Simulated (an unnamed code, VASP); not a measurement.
# ZnSe: VASP beside the unnamed code

Aim: how closely do two programs agree when they are given the same cell, functional and k mesh? The cell is generated by rule, not measured, and may not be a known phase. The structure shown is the end of the unnamed-code relaxation below.

Program: the unnamed code. Level of theory: plane waves, with VASP 6.6.1 beside it; r2SCAN. Results are calculated unless marked as measured.

**1. Set-up**

Symmetry: I-4m2, No. 119, tetragonal system. Conventional cell: a = 4.045 Å, b = 4.045 Å, c = 5.599 Å, α = 90.00°, β = 90.00°, γ = 90.00°. Nearest to Zn lie 4 Se at 2.46 Å. Nearest to Se lie 4 Zn at 2.46 Å. Farther neighbours and most contacts between anions are not listed.

**2. The unnamed code: relaxation, r2SCAN**

The unnamed code runs on its default PAW (the set named soft_2) files.

This run makes the geometry at which the two programs are then compared.

Contents of input.yaml:

```yaml
crystal:
  lattice:
    - [4.045, 0.0, 0.0]
    - [0.0, 4.045, 0.0]
    - [0.0, 0.0, 5.7536542981]
  atoms:
    - { symbol: Zn, position: [0.0, 0.0, 0.0] }
    - { symbol: Se, position: [0.5, 0.0, 0.25] }
    - { symbol: Zn, position: [0.5, 0.5, 0.5] }
    - { symbol: Se, position: [0.0, 0.5, 0.75] }
kpoints:
  mp_grid: { grid: [6, 6, 4] }
scf:
  occupations: { method: fixed }
  max_iter: 120
hamiltonian:
  xc: r2scan
output: {}
relax:
  f_tol: 0.01
  max_steps: 40
  cell: { fix: [a, b, angles] }
```

Started as:

```
$ dft run input.yaml --threads 4 --pin off --max-ram 10240MiB --backend cpu --events-out ev --progress --plain --runs-dir out
```

Numbers of over 12 decimals in the logs are rounded to 6 here.

The log of the run:

```text
Engine: dft, aarch64-unknown-linux-gnu
Pseudopotentials: kind: paw
Pseudopotential: Zn, paw, valence charge 12, recommended cutoff 500 eV (meta_gga), Zn.paw
Pseudopotential: Se, paw, valence charge 16, recommended cutoff 500 eV (meta_gga), Se.paw
Functional definition: r2SCAN
  parameter k0 = 0.174
  parameter k1 = 0.065
  parameter a1 = 4.9479
  exchange = r2scan_x(k0 = k0, k1 = k1, a1 = a1)
  correlation = r2scan_c
Crystal: 4 atoms, lattice volume = 94.141 Å³
Basis set: ecut = 500 eV, 2405 PW (Γ), exchange–correlation on 120×120×180 points (64 copies of the dense FFT grid, shifted against one another)
Bands: 34, of which v1, the nominal top of the filled ones, is band 28 counted from 1 (27 counted from 0)
Symmetry: 16 space group operations
Space group: I-4m2 (ITA 119), of the structure as read, at distance tolerance 4.5e-5 Å
k-points: 30 of 144 (time reversal used)
Non-local potential: Zn, projectors of the file, l = 0: 2, l = 1: 2, l = 2: 3, l = 3: 1
Non-local potential: Se, projectors of the file, l = 0: 2, l = 1: 2, l = 2: 3, l = 3: 1
PAW form: soft (Blöchl's): semilocal exchange-correlation on the pseudo side does not see the compensation charge
PAW frozen core: Zn, regenerated for the run's functional (the file was generated under x = pbe(κ = 0.804, μ = 0.219515), c = pbe(β = 0.066725))
PAW frozen core: Se, regenerated for the run's functional (the file was generated under x = pbe(κ = 0.804, μ = 0.219515), c = pbe(β = 0.066725))
PAW one-centre angular grid: Zn, 590 points (default); XC on 261 of its mesh's 2673 points in the sphere
PAW one-centre angular grid: Se, 590 points (default); XC on 160 Gauss nodes
Initial density: superposition of atomic densities (neutral atoms: chi_scale 0, normalization atom), corrected by the library's trained network
Initial wavefunctions: pseudopotential atomic-orbital guess
Functional: x = r2scan, c = r2scan; τ floored in thin density (d = 2e-4 eV/Å³)
SCF iter   1: F=—  HF=-17610.982724 eV  |F-HF|=—  |Δ(HF+E_count)|=         —  Δρ=1.39e-2  dr2=8.38e-2  dr2_τ=1.01e-2  ethr=1.77e-3  ⟨swp⟩=4.8  Hψ=3779  notcnv=0  defer=108
preconditioner: auto → Resta (q_TF=auto, 2.502 Å⁻¹)  ε∞=4.8  [insulator: Δε(μ)=1.709 eV  Ē_g=11.785 eV  n_scr=28 (ndim 8)  ℏωp=23.0 eV  f_vac=0.128  ε∞_Penn≈4.8]
SCF iter   2: F=—  HF=-17610.975314 eV  |F-HF|=—  |Δ(HF+E_count)|=   7.41e-3  Δρ=1.97e-3  dr2=3.84e-3  dr2_τ=3.80e-4  ethr=1.50e-4  ⟨swp⟩=2.3  Hψ=1819  notcnv=0  defer=116
SCF iter   3: F=—  HF=-17610.973158 eV  |F-HF|=—  |Δ(HF+E_count)|=   2.16e-3  Δρ=2.97e-3  dr2=4.25e-3  dr2_τ=1.69e-5  ethr=6.86e-6  ⟨swp⟩=2.2  Hψ=1514  notcnv=0  defer=90
automatic band count: iteration 3 solves 33 bands in place of 34: the levels show a gap, and the empty bands left out lie too high to hold charge; the band table lists the bands solved (type scf.n_extra_bands for more)
SCF iter   4: F=—  HF=-17610.972911 eV  |F-HF|=—  |Δ(HF+E_count)|=   2.47e-4  Δρ=1.03e-3  dr2=6.39e-4  dr2_τ=5.32e-6  ethr=6.86e-6  ⟨swp⟩=3.0  Hψ=1722  notcnv=0  defer=90
SCF iter   5: F=—  HF=-17610.972819 eV  |F-HF|=—  |Δ(HF+E_count)|=   9.15e-5  Δρ=2.09e-4  dr2=4.34e-5  dr2_τ=8.01e-7  ethr=1.14e-6  ⟨swp⟩=2.0  Hψ=1831  notcnv=0  defer=90
SCF iter   6: F=—  HF=-17610.972840 eV  |F-HF|=—  |Δ(HF+E_count)|=   2.07e-5  Δρ=9.35e-5  dr2=7.36e-6  dr2_τ=4.91e-8  ethr=7.75e-8  ⟨swp⟩=2.1  Hψ=1167  notcnv=0  defer=27
SCF iter   7: F=—  HF=-17610.972841 eV  |F-HF|=—  |Δ(HF+E_count)|=   1.12e-6  Δρ=1.09e-5  dr2=1.49e-7  dr2_τ=5.01e-9  ethr=1.31e-8  ⟨swp⟩=2.0  Hψ=1503  notcnv=0  defer=27
SCF iter   8: F=-17610.972841 eV  HF=-17610.972841 eV  |F-HF|=9.39e-9  |Δ(HF+E_count)|=   6.78e-8  Δρ=5.67e-6  dr2=2.86e-8  dr2_τ=2.14e-10  ethr=1.79e-10  ⟨swp⟩=4.0  Hψ=3564  notcnv=0
SCF 1 converged in 8 iterations: F = -17610.972841 eV  dr2 = 2.86e-8
  greatest PAW one-centre occupation: 1.000 electrons in one spin orbital (limit 2), on the Se atom at site 3 (counted from 0), in its partial waves of l = 2
relax step   1: F+E_penalty+E_count = -17610.97284112 eV  Δ(F+E_penalty+E_count) = +0.000e0 eV  max|allowed force component| = 3.730e-17 eV/Å  Δτ_max = 0.0000 Å  P = -2.101 GPa  Ω = 94.141 Å³  fix = [a, b, alpha, beta, gamma]  reactions: a -2.017, b -2.017 GPa  (8 SCF iters, dr2 threshold 1.00e-7 eV, accepted)
[...]
relax step   2: F+E_penalty+E_count = -17610.99036833 eV  Δ(F+E_penalty+E_count) = -1.753e-2 eV  max|allowed force component| = 5.725e-17 eV/Å  Δτ_max = 0.0000 Å  P = -0.849 GPa  Ω = 92.150 Å³  energy of the carried Pulay correction = +2.975e-4 eV  fix = [a, b, alpha, beta, gamma]  reactions: a -1.029, b -1.029 GPa  (7 SCF iters, dr2 threshold 4.00e-7 eV, accepted)
[...]
relax step   3: F+E_penalty+E_count = -17610.99125461 eV  Δ(F+E_penalty+E_count) = -8.863e-4 eV  max|allowed force component| = 2.949e-17 eV/Å  Δτ_max = 0.0000 Å  P = -0.483 GPa  Ω = 91.606 Å³  energy of the carried Pulay correction = +3.799e-4 eV  fix = [a, b, alpha, beta, gamma]  reactions: a -0.732, b -0.732 GPa  (5 SCF iters, dr2 threshold 4.00e-7 eV, accepted)
[...]
relax step   4: F+E_penalty+E_count = -17610.99093774 eV  Δ(F+E_penalty+E_count) = +3.169e-4 eV  max|allowed force component| = 3.730e-17 eV/Å  Δτ_max = 0.0000 Å  P = -0.488 GPa  Ω = 91.606 Å³  fix = [a, b, alpha, beta, gamma]  reactions: a -0.735, b -0.735 GPa  stress off target by 7.01e-3 GPa on what of the cell is left free  SCF on the basis re-selected at this cell (its energy is not comparable with the rows above)  (7 SCF iters)
basis re-selected at this cell: Δ(F+E_penalty+E_count) = +3.169e-4 eV, ΔP = -0.005 GPa vs the last step (what re-selecting the basis moved, of the pressure what is left beyond the Pulay correction that the steps carried, after the strain that the cell walked since its last selection, with what the two solves' SCF thresholds leave and, on support functions, any second-order correction that the steps lacked; it is no m [...]
SCF converged after 7 iterations
Free energy (F): -17610.990938 eV
Harris-Foulkes:  -17610.990938 eV  (|F-HF|=3.64e-12)
Internal energy: -17610.990938 eV  (E = F + TS)
E sigma→0 (E₀):  -17610.990938 eV
Fermi energy:    6.430567 eV
--- Per-component energies (eV) ---
  E_band       = -803.263081
  E_kinetic    = 498.748547
  E_local      = -8814.133190  (includes V_loc(G=0)·N_el)
  E_nonlocal   = 46.055223
  E_hartree    = 4088.389675
  E_xc         = -444.216078
  E_vxc        = -318.226066  (∫ρ·V_xc dr)
  E_paw        = -7551.177875  (= ΣΔE_a)
  E_vpaw       = -408.626317  (= ΣTr[D̂ρ^β])
  E_aug_tail   = -0.000502  (compensation charges beyond the density's cutoff)
  E_vtau       = 16.139879  (kinetic-family band-sum trace: ∫τ·v_τ [+ j·A + Jᵃ·Aᵃ] dr)
  E_ewald      = -5430.761959
  E_core_change = -3.894778  (= ΣΔE_core)
  E_smearing   = -0.000000  (= −TS)
  E_closure    = 0.000000  (closes the sum)
  Σ components = -17610.990938   (vs F -17610.990938, Δ=0.00e0)
--- Forces (eV/Å), atoms counted from 1 ---
  atom   1  Zn     0.00000000    -0.00000000     0.00000000
  atom   2  Se    -0.00000000     0.00000000    -0.00000000
  atom   3  Zn     0.00000000    -0.00000000     0.00000000
  atom   4  Se    -0.00000000     0.00000000    -0.00000000
  max |Σ_I F_I| component: 7.98e-17 eV/Å
--- Stress (GPa, compression-positive) ---
       -0.735006       0.000000       0.000000
        0.000000      -0.735006      -0.000000
        0.000000      -0.000000       0.007006
  P = ⅓ Tr σ = -0.4877 GPa (-4.877 kbar)
--- Relaxed structure (3 steps of the walk, 3 accepted, 1 SCFs on fresh bases) ---
  F+E_penalty+E_count = -17610.99093774 eV   max|allowed force component| = 3.730e-17 eV/Å   (the final SCF, on the basis selected at the relaxed cell)
  cell:  # Å, volume = 91.6057 Å³
    - [4.045, 0.0, 0]
    - [0.0, 4.045, 0]
    - [0, 0, 5.598675]
  atoms:
    - { symbol: Zn, position: [0, 0, 0] }
    - { symbol: Se, position: [0.5, 0, 0.25] }
    - { symbol: Zn, position: [0.5, 0.5, 0.5] }
    - { symbol: Se, position: [0, 0.5, 0.750000] }
```

It took 18 s on 4 threads of Arm Neoverse V1, shared host; peak memory 0.56 GiB.

**3. VASP: single point, r2SCAN**

The same cell, functional and mesh now go to VASP, with its own data sets.

Lines of VASP's logs that name or quote its potential files are left out.

Contents of INCAR:

```
SYSTEM = ZnSe
PREC = Accurate
ENCUT = 550
EDIFF = 1E-06
NELM = 120
ISMEAR = 0
SIGMA = 0.01
LREAL = .FALSE.
ALGO = Normal
METAGGA = R2SCAN
LASPH = .TRUE.
NBANDS = 24
LORBIT = 11
LWAVE = .FALSE.
LCHARG = .FALSE.
ISIF = 2
GGA_COMPAT = .FALSE.
EFERMI = MIDGAP
LMIXTAU = .TRUE.
KPAR = 2
```

Contents of POSCAR:

```
ZnSe
1.0
    4.0450000000      0.0000000000      0.0000000000
    0.0000000000      4.0450000000      0.0000000000
    0.0000000000      0.0000000000      5.5986754972
Zn Se
2 2
Direct
    0.0000000000      0.0000000000      0.0000000000
    0.5000000000      0.5000000000      0.5000000000
    0.5000000000      0.0000000000      0.2500000000
    0.0000000000      0.5000000000      0.7500000000
```

Contents of KPOINTS:

```
Automatic mesh
0
Gamma
6 6 4
0 0 0
```

PAW data sets: Zn and Se (PBE family, release 64).

Started as:

```
$ mpirun -np 2 vasp_std
```

The log of the run:

```text
[banner, memory and clock lines left out]
running    2 mpi-ranks, on    1 nodes
 distrk:  each k-point on    1 cores,    2 groups
 distr:  one band on    1 cores,    1 groups

 POSCAR found type information on POSCAR ZnSe
 POSCAR found :  2 types and       4 ions
|                                                                             |
|               ----> ADVICE to this user running VASP <----                  |
|                                                                             |
|     You enforced a specific xc type in the INCAR file but a different       |
|     [... a line on the potential file left out ...]
|     I HOPE YOU KNOW WHAT YOU ARE DOING!                                     |
|                                                                             |

 LDA part: xc-table for (None), standard interpolation
 POSCAR, INCAR and KPOINTS ok, starting setup
 FFT: planning ... GRIDC
 FFT: planning ... GRID_SOFT
 FFT: planning ... GRID
 WAVECAR not read
 entering main loop
       N       E                     dE             d eps       ncg     rms          rms(c)
DAV:   1     0.195979759810E+03    0.19598E+03   -0.18078E+04  1440   0.182E+03
DAV:   2    -0.341520994451E+02   -0.23013E+03   -0.22243E+03  1536   0.370E+02
DAV:   3    -0.550452557763E+02   -0.20893E+02   -0.20800E+02  1768   0.111E+02
DAV:   4    -0.553784837097E+02   -0.33323E+00   -0.33310E+00  1624   0.145E+01
DAV:   5    -0.553805928573E+02   -0.21091E-02   -0.21088E-02  1768   0.105E+00    0.703E+00
DAV:   6    -0.515626913677E+02    0.38179E+01   -0.32877E+00  1704   0.425E+01    0.642E+00
DAV:   7    -0.494414355968E+02    0.21213E+01   -0.90680E-01  1456   0.116E+01    0.311E+00
DAV:   8    -0.496797078026E+02   -0.23827E+00   -0.70969E-01  1528   0.590E+00    0.833E-01
DAV:   9    -0.498088017552E+02   -0.12909E+00   -0.14891E-01  1448   0.323E+00    0.530E-01
DAV:  10    -0.497299102771E+02    0.78891E-01   -0.61341E-02  1488   0.233E+00    0.248E-01
DAV:  11    -0.498058066726E+02   -0.75896E-01   -0.52719E-02  1448   0.200E+00    0.918E-02
DAV:  12    -0.498111919305E+02   -0.53853E-02   -0.86465E-03  1624   0.700E-01    0.673E-02
DAV:  13    -0.498100549553E+02    0.11370E-02   -0.10751E-03  1776   0.355E-01    0.476E-02
DAV:  14    -0.498119424674E+02   -0.18875E-02   -0.28679E-03  1456   0.486E-01    0.436E-02
DAV:  15    -0.498124819470E+02   -0.53948E-03   -0.21206E-04  1608   0.151E-01    0.127E-02
DAV:  16    -0.498126955347E+02   -0.21359E-03   -0.17614E-04  1488   0.108E-01    0.396E-03
DAV:  17    -0.498127006602E+02   -0.51254E-05   -0.10710E-05  1592   0.395E-02    0.451E-03
DAV:  18    -0.498127016354E+02   -0.97519E-06   -0.13129E-06  1144   0.125E-02
   1 F= -.49812702E+02 E0= -.49812702E+02  d E =0.000000E+00
```

From OUTCAR (step 3):

```text
ion  position               nearest neighbor table
   1  0.000  0.000  0.000-   3 2.46   4 2.46   4 2.46   3 2.46
   2  0.500  0.500  0.500-   3 2.46   4 2.46   3 2.46   4 2.46
   3  0.500  0.000  0.250-   1 2.46   2 2.46   2 2.46   1 2.46
   4  0.000  0.500  0.750-   1 2.46   2 2.46   1 2.46   2 2.46

  LATTYP: Found a simple tetragonal cell.
 ALAT       =     4.0450000000
 C/A-ratio  =     1.3840977743

 Subroutine GETGRP returns: Found  8 space group operations
 (whereof  8 operations were pure point group operations)

The static configuration has the point symmetry D_2d.

 Found     30 irreducible k-points:

   k-points           NKPTS =     30   k-points in BZ     NKDIM =     30   number of bands    NBANDS=     24

   dimension x,y,z NGX =    32 NGY =   32 NGZ =   48
   dimension x,y,z NGXF=    64 NGYF=   64 NGZF=   96

   ENCUT  =  550.0 eV  40.42 Ry    6.36 a.u.   7.73  7.73 10.71*2*pi/ulx,y,z

   NELECT =      36.0000    total number of electrons

 k-points in reciprocal lattice and weights: Automatic mesh
   0.00000000  0.00000000  0.00000000       0.007
   0.16666667  0.00000000  0.00000000       0.028
   0.33333333  0.00000000  0.00000000       0.028
   0.50000000  0.00000000  0.00000000       0.014
   0.16666667  0.16666667  0.00000000       0.028
   0.33333333  0.16666667  0.00000000       0.056
   0.50000000  0.16666667  0.00000000       0.028
   0.33333333  0.33333333  0.00000000       0.028
   0.50000000  0.33333333  0.00000000       0.028
[...]
0.50000000  0.33333333  0.50000000       0.028
   0.50000000  0.50000000  0.50000000       0.007

 average (electrostatic) potential at core
       1 -42.7007       2 -42.7007       3 -60.4600       4 -60.4600

 E-fermi :   2.1883

 k-point     1 :       0.0000    0.0000    0.0000
  band No.  band energies     occupation
    ...
     14      -1.0407      2.00000
     15      -1.0407      2.00000
     16       1.2178      2.00000
     17       1.2178      2.00000
     18       1.2950      2.00000
     19       3.0816      0.00000
     20       4.5279      0.00000
     21       4.9761      0.00000
     22       7.5561      0.00000
     23       7.5688      0.00000
    ...

 k-point     2 :       0.1667    0.0000    0.0000
  band No.  band energies     occupation
    ...
     14      -1.5828      2.00000
     15      -0.8560      2.00000
     16      -0.0757      2.00000
     17       0.8768      2.00000
     18       1.1247      2.00000
     19       4.1834      0.00000
     20       4.8941      0.00000
     21       6.0540      0.00000
     22       7.3503      0.00000
     23       7.7565      0.00000
    ...

 k-point     3 :       0.3333    0.0000    0.0000
  band No.  band energies     occupation
    ...
     14      -1.8834      2.00000
     15      -1.7079      2.00000
     16      -0.3657      2.00000
     17      -0.1493      2.00000
     18       0.8081      2.00000
     19       5.3266      0.00000
     20       5.4133      0.00000
     21       7.5714      0.00000
     22       7.9819      0.00000
     23       8.2705      0.00000
    ...

  Total       -0.3772668     -0.3772668      0.0492341      0.0000000      0.0000000     -0.0000000
  in kB       -6.5983720     -6.5983720      0.8611021      0.0000000      0.0000000     -0.0000000
  external PRESSURE =      -4.1118807 kB  Pullay stress =       0.0000000 kB

  energy-cutoff  :      550.00
  volume of cell :       91.61
      direct lattice vectors                 reciprocal lattice vectors
     4.045000000  0.000000000  0.000000000     0.247218789  0.000000000  0.000000000
     0.000000000  4.045000000  0.000000000     0.000000000  0.247218789  0.000000000
     0.000000000  0.000000000  5.598675497     0.000000000  0.000000000  0.178613674

 POSITION                                       TOTAL-FORCE (eV/Angst)
 -----------------------------------------------------------------------------------
      0.00000      0.00000      0.00000        -0.000000      0.000000     -0.000000
      2.02250      2.02250      2.79934         0.000000      0.000000      0.000000
      2.02250      0.00000      1.39967        -0.000000     -0.000000     -0.000000
      0.00000      2.02250      4.19901        -0.000000     -0.000000     -0.000000
 -----------------------------------------------------------------------------------
    total drift:                                0.000000      0.000000     -0.000000

  FREE ENERGIE OF THE ION-ELECTRON SYSTEM (eV)
  ---------------------------------------------------
  free  energy   TOTEN  =       -49.8127016354 eV

  energy  without entropy=      -49.8127016354  energy(sigma->0) =      -49.81270164

 total charge
# of ion       s       p       d       tot
------------------------------------------
    1        0.509   0.438   9.803  10.750
    2        0.509   0.438   9.803  10.750
    3        1.431   2.479   0.029   3.939
    4        1.431   2.479   0.029   3.939
--------------------------------------------------
tot          3.880   5.835  19.664  29.379

[... 3 further parts left out ...]
```

The run ends at a pressure of -0.41 GPa.

**4. Differences**

Known differences besides the potentials themselves: VASP keeps PBE cores, the unnamed code makes them for the functional; fixed occupations in the unnamed code, narrow Gaussian smearing in VASP; the data sets hold 56 valence electrons in the unnamed code (on its default PAW (the set named soft_2) files) and 36 in VASP; the cutoff is 500 eV in the unnamed code and 550 eV in VASP; the unnamed code's pressure holds a Pulay correction, VASP's none. Total energies have different zeros and are not compared.

Compared:

```csv
quantity,unnamed code,VASP,difference
pressure (GPa),-0.49,-0.41,-0.08
gap on the k mesh (eV),1.783,1.787,-0.004
```

A gap on the mesh is an upper bound, since the band edges may lie between its points.

**5. Outcome**

```json
{
  "difference in gap on the k mesh (single point, r2SCAN)": "-0.0039 eV"
}
```

The difference in gap on the k mesh is -0.0039 eV (single point, r2SCAN), within the 0.08 eV picked in this series as the mark of a large difference. The data sets hold unlike numbers of valence electrons (56 in the unnamed code and 36 in VASP), so part of the differences may come from the potentials. How closely two codes agree says nothing of how well the functional describes the real material.

[Lines on the potential files, build, host, timing and source positions are cut from VASP's logs without a mark.]

[Logs are printed without paths, hosts, clocks, repeated set-up lines and the standing remarks that a program may print on its own settings, such as how far it seeks lower states.]

[Hosts, paths, dates, database ids (printed as entryN), source tags and the programs' standing remarks are cut or masked in the printed files.]

[VASP runs that did not converge can be left out without a line of their own.]
